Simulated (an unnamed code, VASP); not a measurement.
# GaSb in two plane-wave programs, part 2 of 3

Wanted: the spread between two codes on one cell, functional and k mesh. The cell is taken from a series of runs on this material, whose earlier steps may have relaxed, scaled, displaced or heated it; both programs get it as it stands.

VASP 6.6.1 and the unnamed code.

So far: The structure; VASP: zone-centre phonons, LDA, pair 1.

**3. The unnamed code: zone-centre phonons, LDA, pair 1**

Level of this step: the unnamed code beside VASP: Kohn-Sham DFT, plane waves, LDA (unnamed code).

The unnamed code runs on its PAW soft_1 files.

The same cell, functional (in two slightly different forms) and mesh now go to the unnamed code, which takes its cutoff from its data sets.

Contents of input.yaml:

```yaml
crystal:
  lattice:
    - [4.3539768926, 0.0, 0.0]
    - [-2.1769884463, 3.6967201926, 0.0]
    - [0.0, 0.0, 25.2]
  atoms:
    - { symbol: Ga, position: [0.3322096408, 0.6644192816, 0.4093274196] }
    - { symbol: Sb, position: [0.6677903592, 0.3355807184, 0.3843233741] }
  periodic: [true, true, false]
kpoints:
  mp_grid: { grid: [9, 9, 1] }
hamiltonian:
  xc: lda
  pseudopotentials: { kind: paw, paw: { folder: soft_1 }, xc_functional: pbe }
scf:
  occupations: { method: fixed }
output:
  eigenvalues: true
phonons:
  method: dfpt
```

Command:

```console
> dft run input.yaml --threads 4 --pin off --max-ram 16384MiB --backend cpu --events-out ev --progress --plain --runs-dir out
```

Numbers of over 12 decimals in the logs are rounded to 6 here.

Log:

```text
zone centre: on kpoints.mp_grid the ground state, and the responses unless they are solved on pairs of k-points, stand on 25 of the mesh's 81 k-points, reduced under 2 symmetry operations, with k and −k counted as one. Each operation leaves every solved displacement unchanged or reverses it
Engine: dft, aarch64-unknown-linux-gnu
Pseudopotentials: kind: paw
Pseudopotential: Ga, paw, valence charge 13, recommended cutoff 420 eV (normal), soft_1/Ga.paw
Pseudopotential: Sb, paw, valence charge 15, recommended cutoff 420 eV (normal), soft_1/Sb.paw
Functional definition: SPW92
  exchange = slater_x
  correlation = pw_c
Crystal: 2 atoms, lattice volume = 405.605 Å³
Basis set: ecut = 420 eV, 7931 PW (Γ), exchange–correlation on 60×60×360 points (8 copies of the dense FFT grid, shifted against one another)
Bands: 18, of which v1, the nominal top of the filled ones, is band 14 counted from 1 (13 counted from 0)
Symmetry: 2 space group operations
k-points: 25 of 81 (time reversal used)
Non-local potential: Ga, projectors of the file, l = 0: 2, l = 1: 2, l = 2: 3, l = 3: 1
Non-local potential: Sb, projectors of the file, l = 0: 2, l = 1: 2, l = 2: 2, l = 3: 1
PAW form: soft (Blöchl's): semilocal exchange-correlation on the pseudo side does not see the compensation charge
PAW frozen core: Ga, regenerated for the run's functional, and the local potential with it (the file was generated under x = pbe(κ = 0.804, μ = 0.219515), c = pbe(β = 0.066725))
PAW frozen core: Sb, regenerated for the run's functional, and the local potential with it (the file was generated under x = pbe(κ = 0.804, μ = 0.219515), c = pbe(β = 0.066725))
PAW one-centre angular grid: Ga, 590 points (default); XC on 64 Gauss nodes
PAW one-centre angular grid: Sb, 590 points (default); XC on 64 Gauss nodes
Initial density: superposition of atomic densities (neutral atoms: chi_scale 0, normalization atom)
Initial wavefunctions: pseudopotential atomic-orbital guess
Functional: x = slater, c = lda
iter 1 solved again at ethr=2.21e-3 eV; its pass at ethr=3.10e-3 eV (dr2=6.18e-1 eV) is discarded
SCF iter   1: F=—  HF=-10042.264573 eV  |F-HF|=—  |Δ(HF+E_count)|=         —  Δρ=1.03e-2  dr2=6.16e-1  ethr=2.21e-3  ⟨swp⟩=1.4  Hψ=2896  notcnv=0  defer=43
preconditioner: auto → Resta (q_TF=auto, 1.747 Å⁻¹)  ε∞=1.3  [insulator: Δε(μ)=0.722 eV  Ē_g=13.851 eV  n_scr=40 (ndim 8)  ℏωp=7.8 eV  f_vac=0.784  ε∞_Penn≈1.3  vacuum switching on, ρ_ref=1.4e-2 e/Å³]
SCF iter   2: F=—  HF=-10042.114394 eV  |F-HF|=—  |Δ(HF+E_count)|=   1.50e-1  Δρ=5.18e-3  dr2=1.93e-1  ethr=2.20e-3  ⟨swp⟩=4.1  Hψ=873  notcnv=0  defer=50
SCF iter   3: F=—  HF=-10042.107184 eV  |F-HF|=—  |Δ(HF+E_count)|=   7.21e-3  Δρ=3.03e-3  dr2=1.81e-1  ethr=6.90e-4  ⟨swp⟩=4.8  Hψ=1077  notcnv=0  defer=50
SCF iter   4: F=—  HF=-10042.074967 eV  |F-HF|=—  |Δ(HF+E_count)|=   3.22e-2  Δρ=7.89e-4  dr2=2.06e-3  ethr=6.47e-4  ⟨swp⟩=3.4  Hψ=760  notcnv=0  defer=50
SCF iter   5: F=—  HF=-10042.074417 eV  |F-HF|=—  |Δ(HF+E_count)|=   5.50e-4  Δρ=4.02e-4  dr2=3.21e-4  ethr=7.36e-6  ⟨swp⟩=4.3  Hψ=1174  notcnv=0  defer=50
SCF iter   6: F=—  HF=-10042.074415 eV  |F-HF|=—  |Δ(HF+E_count)|=   2.88e-6  Δρ=4.59e-5  dr2=8.89e-6  ethr=1.15e-6  ⟨swp⟩=2.1  Hψ=721  notcnv=0  defer=50
SCF iter   7: F=—  HF=-10042.074407 eV  |F-HF|=—  |Δ(HF+E_count)|=   7.12e-6  Δρ=1.21e-5  dr2=6.30e-7  ethr=3.17e-8  ⟨swp⟩=3.1  Hψ=988  notcnv=0  defer=50
SCF iter   8: F=—  HF=-10042.074437 eV  |F-HF|=—  |Δ(HF+E_count)|=   2.97e-5  Δρ=2.53e-6  dr2=3.27e-8  ethr=2.25e-9  ⟨swp⟩=3.1  Hψ=832  notcnv=0  defer=49
SCF iter   9: F=—  HF=-10042.074437 eV  |F-HF|=—  |Δ(HF+E_count)|=   1.01e-8  Δρ=4.58e-7  dr2=6.96e-10  ethr=1.17e-10  ⟨swp⟩=3.4  Hψ=845  notcnv=0  defer=48
SCF iter  10: F=-10042.074437 eV  HF=-10042.074437 eV  |F-HF|=1.66e-10  |Δ(HF+E_count)|=   1.67e-9  Δρ=1.35e-7  dr2=9.94e-11  ethr=1.00e-12  ⟨swp⟩=21.1  Hψ=4532  notcnv=0
SCF 1 converged in 10 iterations: F = -10042.074437 eV  dr2 = 9.94e-11
  greatest PAW one-centre occupation: 0.996 electrons in one spin orbital (limit 2), on the Sb atom at site 1 (counted from 0), in its partial waves of l = 2
DFPT response loops at Γ: preconditioner auto → none (the input reference at scf.mixing.eps_inf says where Resta's filter doesn't serve); β = 0.50; Broyden in place of MSR1
SCF converged after 10 iterations
Free energy (F): -10042.074437 eV
Harris-Foulkes:  -10042.074437 eV  (|F-HF|=1.66e-10)
Internal energy: -10042.074437 eV  (E = F + TS)
E sigma→0 (E₀):  -10042.074437 eV
Fermi energy:    -5.176034 eV
--- Per-component energies (eV) ---
  E_band       = -604.151552
  E_kinetic    = 275.579904
  E_local      = -27933.538238  (includes V_loc(G=0)·N_el)
  E_nonlocal   = 301.020499
  E_hartree    = 13832.138356
  E_xc         = -160.233323
  E_vxc        = -145.817445  (∫ρ·V_xc dr)
  E_paw        = -6308.538885  (= ΣΔE_a)
  E_vpaw       = -765.672559  (= ΣTr[D̂ρ^β])
  E_aug_tail   = -0.000084  (compensation charges beyond the density's cutoff)
  E_ewald      = 9949.210042
  E_core_change = 2.287292  (= ΣΔE_core)
  E_smearing   = -0.000000  (= −TS)
  E_closure    = -0.000000  (closes the sum)
  Σ components = -10042.074437   (vs F -10042.074437, Δ=0.00e0)
--- Band table (eV; the first three rows and the last of 25) ---
  k-point 0: bands = [... 10 lower, -15.3686, -7.6614, -5.3383, -5.1851, -4.3974, -2.0709 (-2.0709°), -0.9840, -0.9074]
  k-point 1: bands = [... 10 lower, -15.2528, -7.7801, -6.2758, -5.5799, -3.3598, -2.0083 (-2.0083°), -1.0111, -0.5257]
  k-point 2: bands = [... 10 lower, -14.9159, -8.7103, -6.6313, -6.0664, -3.1285, -2.0136, -0.4273, 0.2601]
  k-point 24: bands = [... 10 lower, -14.1793, -10.4122, -7.4012, -5.9405, -3.0724, -0.8173, -0.2232, 0.4160]
  ° read free of the cell's end (the report's vacuum.weakly_bound_levels)
--- Phonons (Γ-DFPT): 6 representative perturbations + reference, on 25 of 81 k-points (Σ response iterations 22) ---
  k mesh reduced under 2 symmetry operations, with k and −k counted as one. Each operation leaves every solved displacement unchanged or reverses it
  ASR residual: 1.913e-4 → 0.000e0 eV/Å²; symmetrization residual: 1.223e-5 eV/Å²
  ASR residual per site (eV/Å²): 1.91e-4 4.13e-5
  Γ frequencies (cm⁻¹): 0.00 0.00 0.00 123.76 236.08 238.35
  non-analytic LO–TO correction: not included (Born effective charges unavailable; polar crystals: no LO–TO splitting at Γ)
```

The job ended after 38 s (4 threads of Arm Neoverse V1, shared host; peak memory 1 GiB).

**4. Side by side**

Known differences besides the potentials themselves: fixed occupations in the unnamed code, narrow Gaussian smearing in VASP; the unnamed code cuts the interaction across the vacuum, VASP repeats the sheet without a dipole correction; the data sets hold 28 valence electrons in the unnamed code (on its PAW soft_1 files) and 18 in VASP; the cutoff is 420 eV in the unnamed code and 500 eV in VASP; VASP's log shows a relativistic correction to its local exchange, the unnamed code's none. Total energies have different zeros and are not compared.

The two programs side by side:

```
             quantity  unnamed  VASP  difference
optical mode 1 (cm⁻¹)   123.8  121.8     +1.61 %
optical mode 2 (cm⁻¹)   236.1  238.1     -0.86 %
optical mode 3 (cm⁻¹)   238.3  240.6     -0.95 %
```

Modes are paired by rising frequency, not by their patterns, so a pair may set unlike modes beside each other; they are those without the splitting of longitudinal modes. Where the cell holds vacuum, a pressure given here is an average over it and none of the material.

**5. VASP: zone-centre phonons, LDA, pair 2**

Second derivatives magnify differences that forces hide, and they need a tight electronic threshold.

Contents of INCAR:

```
SYSTEM = GaSb
PREC = Accurate
ENCUT = 500
EDIFF = 1E-08
NELM = 120
ISMEAR = 0
SIGMA = 0.01
LREAL = .FALSE.
ALGO = Normal
GGA = PW92
NBANDS = 15
LORBIT = 11
LWAVE = .FALSE.
LCHARG = .FALSE.
ISIF = 2
IBRION = 8
LASPH = .TRUE.
GGA_COMPAT = .FALSE.
EFERMI = MIDGAP
NELMDL = -8
KPAR = 2
```

Contents of POSCAR:

```
GaSb
1.0
    4.2686047967      0.0000000000      0.0000000000
   -2.1343023983      3.7706545965      0.0000000000
    0.0000000000      0.0000000000     25.2000000000
Ga Sb
1 1
Direct
    0.3344126346      0.6688252693      0.4093276765
    0.6655873653      0.3311747307      0.3843231172
```

Contents of KPOINTS:

```
Automatic mesh
0
Gamma
9 9 1
0 0 0
```

The projector-augmented-wave data sets are Ga_d and Sb (LDA family, release 64).

Command:

```console
> mpirun -np 2 vasp_std
```

Log:

```text
[banner, memory and clock lines left out]
running    2 mpi-ranks, on    1 nodes
[...]
[... a notice as in an earlier step ...]

 LDA part: xc-table for (Slater(with rela. corr.)+PW92), standard interpolation
 POSCAR, INCAR and KPOINTS ok, starting setup
[...]
entering main loop
       N       E                     dE             d eps       ncg     rms          rms(c)
DAV:   1     0.696824438502E+02    0.69682E+02   -0.66327E+03   918   0.802E+02
DAV:   2    -0.191280024341E+01   -0.71595E+02   -0.69505E+02   942   0.165E+02
DAV:   3    -0.760994231424E+01   -0.56971E+01   -0.56771E+01   968   0.493E+01
DAV:   4    -0.780692129045E+01   -0.19698E+00   -0.19687E+00  1086   0.107E+01
[...]
DAV:  26    -0.761312536194E+01   -0.39600E-07    0.11273E-10   620   0.658E-05    0.932E-06
DAV:  27    -0.761312538462E+01   -0.22682E-07    0.30740E-10   697   0.484E-05    0.622E-06
DAV:  28    -0.761312538843E+01   -0.38053E-08    0.48775E-10   753   0.303E-05
   1 F= -.76131254E+01 E0= -.76131254E+01  d E =0.000000E+00
[...]
RMM:  10    -0.265111884724E-01    0.19313E-07   -0.92592E-09  1556   0.181E-04    0.745E-06
RMM:  11    -0.265112033962E-01   -0.14924E-07   -0.27706E-09  1640   0.788E-05    0.790E-06
RMM:  12    -0.265112038072E-01   -0.41106E-09    0.39529E-10  1512   0.386E-05    0.486E-06
 first order change of Fermi-energy  -0.34434E-02
 force on displaced ion       2 direction 2 :  -0.000  -9.259  -0.061
 Linear response progress:
  Degree of freedom:   6/  6
       N       E                     dE             d eps       ncg     rms          rms(c)
RMM:   1    -0.436059702257E-01   -0.43606E-01    0.28903E-02  1429   0.121E+00
RMM:   2    -0.437045175376E-01   -0.98547E-04   -0.23382E-03  1446   0.278E-01    0.431E-02
RMM:   3    -0.436713610033E-01    0.33157E-04   -0.17032E-04  1553   0.850E-02    0.209E-02
RMM:   4    -0.436348495773E-01    0.36511E-04   -0.34534E-05  1550   0.376E-02    0.751E-03
[...]
RMM:  13    -0.436147506512E-01   -0.61718E-07   -0.14672E-08  1440   0.265E-04    0.315E-05
RMM:  14    -0.436148081385E-01   -0.57487E-07   -0.11376E-08  1433   0.178E-04    0.164E-05
RMM:  15    -0.436147986806E-01    0.94579E-08   -0.50307E-10  1504   0.558E-05    0.875E-06
 first order change of Fermi-energy  -0.11874E+01
 force on displaced ion       2 direction 3 :  -0.000  -0.057  -2.427
 Linear response finished
```

Hardware: 2 MPI ranks of Intel Xeon Platinum 8559C (Emerald Rapids), shared host.

OUTCAR, selected parts (step 5):

```text
  Total       -0.2198971     -0.7684627      0.0039708     -0.0000000      0.0003315      0.0000000
  in kB       -0.8686141     -3.0354994      0.0156851     -0.0000000      0.0013096      0.0000000
  external PRESSURE =      -1.2961428 kB  Pullay stress =       0.0000000 kB

 POSITION                                       TOTAL-FORCE (eV/Angst)
 -----------------------------------------------------------------------------------
     -0.00000      2.52191     10.31506         0.000000      0.000558      0.011549
      2.13430      1.24875      9.68494        -0.000000     -0.000558     -0.011549
 -----------------------------------------------------------------------------------
    total drift:                                0.000000      0.000381      0.000441

[... 1 part as in an earlier step ...]

[... 1 further part left out ...]
```

**6. The unnamed code: zone-centre phonons, LDA, pair 2**

The same cell, functional (in two slightly different forms) and mesh now go to the unnamed code, which takes its cutoff from its data sets.

The cell is taken from a series of runs on this material, whose earlier steps may have relaxed, scaled, displaced or heated it; both programs get it as it stands.

input.yaml, the sections that differ from step 3:

```yaml
crystal:
  lattice:
    - [4.2686047967, 0.0, 0.0]
    - [-2.1343023983, 3.7706545965, 0.0]
    - [0.0, 0.0, 25.2]
  atoms:
    - { symbol: Ga, position: [0.3344126346, 0.6688252693, 0.4093276765] }
    - { symbol: Sb, position: [0.6655873654, 0.3311747307, 0.3843231172] }
  periodic: [true, true, false]
# kpoints, hamiltonian, scf, output, phonons: as in step 3
```

Command:

```console
> dft run input.yaml --threads 4 --pin off --max-ram 16384MiB --backend cpu --events-out ev --progress --plain --runs-dir out
```

Log:

```text
[...]
Crystal: 2 atoms, lattice volume = 405.605 Å³
Basis set: ecut = 420 eV, 7915 PW (Γ), exchange–correlation on 60×60×360 points (8 copies of the dense FFT grid, shifted against one another)
Bands: 18, of which v1, the nominal top of the filled ones, is band 14 counted from 1 (13 counted from 0)
Symmetry: 2 space group operations
k-points: 25 of 81 (time reversal used)
[...]
k-point 2: bands = [... 10 lower, -14.9371, -8.8077, -6.6627, -5.8711, -2.9126, -2.0388, -0.5210, 0.2261]
  k-point 24: bands = [... 10 lower, -14.1319, -10.4123, -7.4409, -5.9094, -3.0805, -1.0873, -0.4027, 0.4002]
  ° read free of the cell's end (the report's vacuum.weakly_bound_levels)
[...]
ASR residual: 1.261e-4 → 0.000e0 eV/Å²; symmetrization residual: 1.769e-5 eV/Å²
  ASR residual per site (eV/Å²): 2.68e-5 1.26e-4
  Γ frequencies (cm⁻¹): 0.00 0.00 0.00 123.77 236.21 238.22
[...]
[key lines of the parts left out:]
SCF converged after 10 iterations
Free energy (F): -10042.074369 eV
Fermi energy:    -5.176011 eV
```

Wall time 35 s (4 threads of Arm Neoverse V1, shared host); peak memory 1 GiB.

**7. Differences**

What differs besides the data sets and the points named for the pairs above, as far as they apply: the data sets hold 28 valence electrons in the unnamed code (on its PAW soft_1 files) and 18 in VASP. Total energies have different zeros and are not compared.

Both answers:

```
             quantity  unnamed  VASP  difference
optical mode 1 (cm⁻¹)   123.8  121.8     +1.62 %
optical mode 2 (cm⁻¹)   236.2  238.5     -0.98 %
optical mode 3 (cm⁻¹)   238.2  240.6     -1.00 %
```

Modes are paired by rising frequency, not by their patterns, so a pair may set unlike modes beside each other; they are those without the splitting of longitudinal modes. Where the cell holds vacuum, a pressure given here is an average over it and none of the material.

**8. The unnamed code: zone-centre phonons, LDA, pair 3**

Second derivatives magnify differences that forces hide, and they need a tight electronic threshold.

The cell is taken from a series of runs on this material, whose earlier steps may have relaxed, scaled, displaced or heated it; both programs get it as it stands.

input.yaml, the sections that differ from step 6:

```yaml
crystal:
  lattice:
    - [4.3966629406, 0.0, 0.0]
    - [-2.1983314703, 3.6967201926, 0.0]
    - [0.0, 0.0, 25.2]
  atoms:
    - { symbol: Ga, position: [0.3316760683, 0.6633521366, 0.4091325517] }
    - { symbol: Sb, position: [0.6683239317, 0.3366478634, 0.384518242] }
  periodic: [true, true, false]
# kpoints, hamiltonian, scf, output, phonons: as in step 6
```

Log:

```text
[...]
Crystal: 2 atoms, lattice volume = 409.581 Å³
Basis set: ecut = 420 eV, 8043 PW (Γ), exchange–correlation on 60×60×360 points (8 copies of the dense FFT grid, shifted against one another)
Bands: 18, of which v1, the nominal top of the filled ones, is band 14 counted from 1 (13 counted from 0)
Symmetry: 2 space group operations
k-points: 25 of 81 (time reversal used)
[...]
k-point 2: bands = [... 10 lower, -14.8860, -8.7185, -6.6058, -6.1387, -3.2470, -2.0053, -0.4617, 0.2571]
  k-point 24: bands = [... 10 lower, -14.1805, -10.4211, -7.3929, -5.9347, -3.0800, -0.8456, -0.2264, 0.4040]
  ° read free of the cell's end (the report's vacuum.weakly_bound_levels)
[...]
ASR residual: 1.105e-4 → 0.000e0 eV/Å²; symmetrization residual: 2.688e-5 eV/Å²
  ASR residual per site (eV/Å²): 1.02e-4 1.11e-4
  Γ frequencies (cm⁻¹): 0.00 0.00 0.00 122.46 231.25 235.17
[...]
[key lines of the parts left out:]
SCF converged after 11 iterations
Free energy (F): -10042.064378 eV
Fermi energy:    -5.177125 eV
```

Wall time 36 s (4 threads of Arm Neoverse V1, shared host); peak memory 1 GiB.

(Continued in part 3 of 3.)

[Lines on the potential files, build, host, timing and source positions are cut from VASP's logs without a mark.]

[Logs are printed without paths, hosts, clocks, repeated set-up lines and the standing remarks that a program may print on its own settings, such as how far it seeks lower states.]

[Hosts, paths, dates, database ids (printed as entryN), source tags and the programs' standing remarks are cut or masked in the printed files.]

[VASP runs that did not converge can be left out without a line of their own.]
